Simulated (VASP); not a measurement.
# B2H10N2Cl (a cell with a defect) in VASP: single point with PBEsol

Aim: the single point of B2H10N2Cl (a cell with a defect) with PBEsol.

Program: VASP 6.6.1. These are calculated values, not measurements. Logs are shortened: lines on timing, memory, paths and dates and some standing lists are left out, and cuts for length are marked.

## (1) The structure

The cell holds a defect, 15 atoms: a = 4.488 Å, b = 4.483 Å, c = 8.311 Å, α = 89.99°, β = 90.00°, γ = 82.92°.

The cell was built by a generator and needn't be a form met in nature.

## (2) Single point, PBEsol

Input file INCAR:

```
  ALGO = Normal
  EDIFF = 1E-6
  ENCUT = 520
  GGA = PS
  ISIF = 2
  ISMEAR = -1
  LASPH = True
  LCHARG = False
  LREAL = Auto
  LWAVE = False
  NBANDS = 30
  NELECT = 31.0
  NELM = 100
  PREC = Accurate
  SIGMA = 0.1
```

Input file KPOINTS:

```
Automatic mesh
0
Gamma
  4 4 2
  0.5 0.5 0.5
```

Input file POSCAR:

```
B2H10N2Cl
1.0
    3.3633900000      2.9716550000      0.0000870000
    3.3600770000     -2.9679060000     -0.0002100000
    0.0001530000     -0.0004150000     -8.3114150000
Cl B N H
1 2 2 10
Direct
    0.3396610000      0.6487030000      0.6483240000
    0.8668670000      0.1522390000      0.9783170000
    0.1382690000      0.8487080000      0.4799500000
    0.1007070000      0.8825750000      0.0605560000
    0.9033750000      0.1136710000      0.5501810000
    0.9527020000      0.3092920000      0.9118900000
    0.0528010000      0.6841870000      0.3955490000
    0.6889320000      0.0246570000      0.8938100000
    0.2770180000      0.9730500000      0.4078970000
    0.2189150000      0.7998040000      0.9587470000
    0.7964170000      0.1891460000      0.4403380000
    0.0260160000      0.7633900000      0.1219270000
    0.9594390000      0.2505750000      0.6085730000
    0.2454200000      0.9743290000      0.1119810000
    0.7212810000      0.9948420000      0.6271010000
```

Potentials or basis: VASP PAW PBE potentials, release 64 (Cl, B, N, H).

Started as:

```console
$ cat potpaw_PBE.64/Cl/POTCAR potpaw_PBE.64/B/POTCAR potpaw_PBE.64/N/POTCAR potpaw_PBE.64/H/POTCAR > POTCAR
$ mpirun -np 1 vasp_std > vasp.out
```

OUTCAR:

```text
EDIFF = 1E-6
   ENCUT = 520
   GGA = PS
   ISIF = 2
   ISMEAR = -1
   LASPH = True
   LREAL = Auto
   NELECT = 31.0
   NELM = 100
   PREC = Accurate

 ion  position               nearest neighbor table
   1  0.340  0.649  0.648-   3 1.84
   2  0.867  0.152  0.978-   6 1.01   8 1.25   4 1.65
   3  0.138  0.849  0.480-   9 1.07   7 1.12   5 1.60   1 1.84
   4  0.101  0.883  0.061-  12 0.84  14 0.92  10 1.04   2 1.65
   5  0.903  0.114  0.550-  13 0.84  11 1.07  15 1.21   3 1.60
   6  0.953  0.309  0.912-   2 1.01
   7  0.053  0.684  0.396-   3 1.12
   8  0.689  0.025  0.894-   2 1.25
   9  0.277  0.973  0.408-   3 1.07
  10  0.219  0.800  0.959-   4 1.04
  11  0.796  0.189  0.440-   5 1.07
  12  0.026  0.763  0.122-   4 0.84
  13  0.959  0.251  0.609-   5 0.84
  14  0.245  0.974  0.112-   4 0.92
  15  0.721  0.995  0.627-   5 1.21

  LATTYP: Found a triclinic cell.
 ALAT       =     5.9395619314
 B/A-ratio  =     0.7556296953
 C/A-ratio  =     1.3993313156
 COS(alpha) =     0.0000386497
 COS(beta)  =     0.0000999247
 COS(gamma) =     0.6625352328

  Lattice vectors:

 A1 = (  -0.0033130000,  -5.9395610000,  -0.0002970000)
 A2 = (  -3.3633900000,  -2.9716550000,  -0.0000870000)
 A3 = (   0.0001530000,  -0.0004150000,  -8.3114150000)

Analysis of symmetry for initial positions (statically):
=====================================================================
 Subroutine PRICEL returns:
 Original cell was already a primitive cell.

 Routine SETGRP: Setting up the symmetry group for a
 triclinic supercell.

 Subroutine GETGRP returns: Found  1 space group operations
 (whereof  1 operations were pure point group operations)
 out of a pool of  2 trial point group operations.

The static configuration has the point symmetry C_1 .

Analysis of symmetry for dynamics (positions and initial velocities):
=====================================================================
 Subroutine PRICEL returns:
 Original cell was already a primitive cell.

 Routine SETGRP: Setting up the symmetry group for a
 triclinic supercell.

 Subroutine GETGRP returns: Found  1 space group operations
 (whereof  1 operations were pure point group operations)
 out of a pool of  2 trial point group operations.

The dynamic configuration has the point symmetry C_1 .

 Subroutine INISYM returns: Found  1 space group operations
 (whereof  1 operations are pure point group operations),
 and found     1 'primitive' translations

----------------------------------------------------------------------------------------

                                     Primitive cell

  volume of cell :     165.9558

  direct lattice vectors                    reciprocal lattice vectors
     3.363390000  2.971655000  0.000087000     0.148638956  0.168279703 -0.000005666
     3.360077000 -2.967906000 -0.000210000     0.148826715 -0.168445625  0.000011150
     0.000153000 -0.000415000 -8.311415000    -0.000002204  0.000006017 -0.120316457

  length of vectors
     4.488109372  4.483144378  8.311415012     0.224525272  0.224773930  0.120316457

  position of ions in fractional coordinates (direct lattice)
     0.339661000  0.648703000  0.648324000
     0.866867000  0.152239000  0.978317000
     0.138269000  0.848708000  0.479950000
     0.100707000  0.882575000  0.060556000
     0.903375000  0.113671000  0.550181000
     0.952702000  0.309292000  0.911890000
     0.052801000  0.684187000  0.395549000
     0.688932000  0.024657000  0.893810000
     0.277018000  0.973050000  0.407897000
     0.218915000  0.799804000  0.958747000
     0.796417000  0.189146000  0.440338000
     0.026016000  0.763390000  0.121927000
     0.959439000  0.250575000  0.608573000
     0.245420000  0.974329000  0.111981000
     0.721281000  0.994842000  0.627101000

  ion indices of the primitive-cell ions
   primitive index   ion index
                 1           1
                 2           2
                 3           3
                 4           4
                 5           5
                 6           6
                 7           7
                 8           8
                 9           9
                10          10
                11          11
                12          12
                13          13
                14          14
                15          15

----------------------------------------------------------------------------------------

 KPOINTS: Automatic mesh

Automatic generation of k-mesh.
 Grid dimensions read from file:
 generate k-points for:    4    4    2

 Generating k-lattice:

  Cartesian coordinates                     Fractional coordinates (reciprocal lattice)
     0.037159739  0.042069926 -0.000001417     0.250000000  0.000000000 -0.000000000
     0.037206679 -0.042111406  0.000002788     0.000000000  0.250000000 -0.000000000
    -0.000001102  0.000003009 -0.060158228     0.000000000 -0.000000000  0.500000000

  Length of vectors
     0.056131318  0.056193483  0.060158228

  Shift w.r.t. Gamma in fractional coordinates (k-lattice)
     0.500000000  0.500000000  0.500000000

 Subroutine IBZKPT returns following result:
 ===========================================

 Found     16 irreducible k-points:

 Following reciprocal coordinates:
            Coordinates               Weight
  0.125000  0.125000  0.250000      2.000000
  0.375000  0.125000  0.250000      2.000000
 -0.375000  0.125000  0.250000      2.000000
 -0.125000  0.125000  0.250000      2.000000
  0.125000  0.375000  0.250000      2.000000
  0.375000  0.375000  0.250000      2.000000
[... 8 lines left out ...]
 -0.375000 -0.125000  0.250000      2.000000
 -0.125000 -0.125000  0.250000      2.000000
   k-points           NKPTS =     16   k-points in BZ     NKDIM =     16   number of bands    NBANDS=     30
   number of dos      NEDOS =    301   number of ions     NIONS =     15
   total plane-waves  NPLWV =  82944
   dimension x,y,z NGX =    36 NGY =   36 NGZ =   64
   dimension x,y,z NGXF=    72 NGYF=   72 NGZF=  128
   ions per type =               1   2   2  10
   NGX,Y,Z   is equivalent  to a cutoff of  13.33, 13.35, 12.80 a.u.
   NGXF,Y,Z  is equivalent  to a cutoff of  26.67, 26.70, 25.60 a.u.
 SYSTEM =  unknown system
   PREC   = accura    normal or accurate (medium, high low for compatibility)
   ISTART =      0    job   : 0-new  1-cont  2-samecut
   ICHARG =      2    charge: 1-file 2-atom 10-const
   ISPIN  =      1    spin polarized calculation?
   LNONCOLLINEAR =      F non collinear calculations
   LSORBIT =      F    spin-orbit coupling
   LASPH  =      T    aspherical Exc in radial PAW
   ENCUT  =  520.0 eV  38.22 Ry    6.18 a.u.   8.34  8.34 15.45*2*pi/ulx,y,z
   NELM   =    100;   NELMIN=  2; NELMDL= -5     # of ELM steps
   EDIFF  = 0.1E-05   stopping-criterion for ELM
   LREAL  =      T    real-space projection
   EDIFFG = 0.1E-04   stopping-criterion for IOM
   NSW    =      0    number of steps for IOM
   IBRION =     -1    ionic relax: 0-MD 1-quasi-New 2-CG
   NFREE  =      0    steps in history (QN), initial steepest desc. (CG)
   ISIF   =      2    stress and relaxation
   ISYM   =      2    0-nonsym 1-usesym 2-fastsym
   POTIM  = 0.5000    time-step for ionic-motion
   TEBEG  =    0.0;   TEEND  =   0.0 temperature during run
   PSTRESS=    0.0 pullay stress
   NELECT =      31.0000    total number of electrons
   NUPDOWN=      -1.0000    fix difference up-down
   EMIN   =  10.00;   EMAX   =-10.00  energy-range for DOS
   EFERMI =   0.00;   METHOD = LEGACY
   ISMEAR =    -1;   SIGMA  =   0.10  broadening in eV -4-tet -1-fermi 0-gaus
   EFERMI_NEDOS =   21; number of points for ismear=-14 and -15
   IALGO  =     38    algorithm
   IMIX   =      4    mixing-type and parameters
     AMIX     =   0.40;   BMIX     =  1.00
     AMIX_MAG =   1.60;   BMIX_MAG =  1.00
  volume/ion in A,a.u.               =      11.06        74.66
  Fermi-wavevector in a.u.,A,eV,Ry     =   0.935832  1.768466 11.915732  0.875782
  Thomas-Fermi vector in A             =   2.062780
   LORBIT       =      0    0 simple, 1 ext, 2 COOP (PROOUT), +10 PAW based schemes
   GGA     = PS    functional components
   LHFCALC =     F    Hartree Fock is set to
   AEXX    =    0.0000 exact exchange contribution
   IVDW    =     0    specifies the selected vdW correction
   LEPSILON=     F    determine dielectric tensor
   LRPA    =     F    only Hartree local field effects (RPA)
 non-spin polarized calculation
  energy-cutoff  :      520.00
  volume of cell :      165.96
 maximum number of plane-waves:      4484
 NGX is ok and might be reduce to    36
   NGX = 17   NGY = 17   NGZ = 31

 number of electron      31.0000003 magnetization

 Free energy of the ion-electron system (eV)
  ---------------------------------------------------
  ext. energy  EPLUGINS =         0.00000000
  ---------------------------------------------------
  free energy    TOTEN  =       -62.88200288 eV

  energy without entropy =      -62.74322109  energy(sigma->0) =      -62.81261199

 E-fermi :  -3.2511     XC(G=0):  -6.5394

 val. band max:       -3.2893932364   @ k =   0.3750  -0.1250   0.2500
 cond. band min:      -3.2289080607   @ k =  -0.1250  -0.3750   0.2500
 fundamental gap:      0.0604851756
 Fermi energy:        -3.2511088924

 k-point     1 :       0.1250    0.1250    0.2500
  band No.  band energies     occupation
      1     -20.5066      2.00000
      2     -19.2882      2.00000
      3     -16.8705      2.00000
      4     -11.0814      2.00000
      5     -10.4943      2.00000
      6      -9.6817      2.00000
[... 19 lines left out ...]
     26       7.5290      0.00000
     27       7.7394      0.00000
[... 426 lines left out ...]
      4     -11.0772      2.00000
      5     -10.5030      2.00000
      6      -9.6758      2.00000
[... 19 lines left out ...]
     26       7.5089      0.00000
     27       7.7272      0.00000
 [bands above 27 left out]

------------------------ aborting loop because EDIFF is reached ----------------------------------------

  FORCE on cell =-STRESS in cart. coord.  units (eV):
  Direction    XX          YY          ZZ          XY          YZ          ZX
  --------------------------------------------------------------------------------------
  -------------------------------------------------------------------------------------
  Total       18.9881751    -10.2825304      1.2720124     -4.3037176      0.6346259      0.4174494
  in kB      183.3164128    -99.2700232     12.2803140    -41.5491254      6.1268308      4.0301574
  external PRESSURE =      32.1089012 kB  Pullay stress =       0.0000000 kB

 VOLUME and BASIS-vectors are now :
 -----------------------------------------------------------------------------
  energy-cutoff  :      520.00
  volume of cell :      165.96
      direct lattice vectors                 reciprocal lattice vectors
     3.363390000  2.971655000  0.000087000     0.148638956  0.168279703 -0.000005666
     3.360077000 -2.967906000 -0.000210000     0.148826715 -0.168445625  0.000011150
     0.000153000 -0.000415000 -8.311415000    -0.000002204  0.000006017 -0.120316457

 POSITION                                       TOTAL-FORCE (eV/Angst)
 -----------------------------------------------------------------------------------
      3.32220     -0.91620     -5.38860         0.185378     -0.262817      0.640146
      3.42730      2.12379     -8.13116        -7.620041      4.891634     -1.339569
      3.31685     -2.10820     -3.98923        -1.370707     -1.575272     -6.876974
      3.30425     -2.32016     -0.50348         7.905350     -6.011471     12.177645
      3.42043      2.34693     -4.57273       -15.155086      3.996344      8.104878
      4.24369      1.91277     -7.57908         6.809612     -2.115268      2.700715
      2.47657     -1.87386     -3.28771        -2.248188      0.688738      2.076814
      2.40013      1.97372     -7.42877        -0.001082     -0.717880     -1.281892
      4.20130     -2.06489     -3.39038         4.261376      0.807330      3.307446
      3.42385     -1.72360     -7.96869        -0.873758      0.063917      0.055571
      3.31427      1.80513     -3.65980         0.286354     -0.107872     -1.508579
      2.65257     -2.18841     -1.01354       -12.015070      2.682649     -8.518012
      4.06901      2.10719     -5.05807        11.031518     -3.934425     -7.889880
      4.09928     -2.16246     -0.93090         5.775023      1.221877     -3.615242
      5.76879     -0.80946     -5.21224         3.029321      0.372516      1.966932
 -----------------------------------------------------------------------------------
    total drift:                                0.000902     -0.000272     -0.000092

  FREE ENERGIE OF THE ION-ELECTRON SYSTEM (eV)
  ---------------------------------------------------
  free  energy   TOTEN  =       -62.8820028839 eV

  energy  without entropy=      -62.7432210862  energy(sigma->0) =      -62.81261199
```

It took 68 s on 1 thread of Intel Xeon 6975P-C (Granite Rapids), shared host; peak memory 0.3 GiB.

Results:

| Item | Value |
| --- | --- |
| Free energy | -62.8820 eV |
| Largest force | 17.645 eV/Å |
| Band gap on the k mesh | none (metal or under the smearing width) |

Forces on the atoms (eV/Å):
```
Cl    0.185  -0.263   0.640
B    -7.620   4.892  -1.340
B    -1.371  -1.575  -6.877
N     7.905  -6.011  12.178
N   -15.155   3.996   8.105
H     6.810  -2.115   2.701
H    -2.248   0.689   2.077
H    -0.001  -0.718  -1.282
H     4.261   0.807   3.307
H    -0.874   0.064   0.056
H     0.286  -0.108  -1.509
H   -12.015   2.683  -8.518
H    11.032  -3.934  -7.890
H     5.775   1.222  -3.615
H     3.029   0.373   1.967
```

Caveat: the k mesh is coarse (spacing up to 0.38 Å⁻¹), so the values aren't converged; the cell carries a net charge on a neutralising background, which shifts energy and pressure; the cell is charged against a uniform background, so pressure and absolute levels hang on convention; the PAW data sets were made with another functional, which shifts forces and pressure a little; an odd number of electrons without spin polarisation forces a metal; a magnetic or distorted state may lie lower.
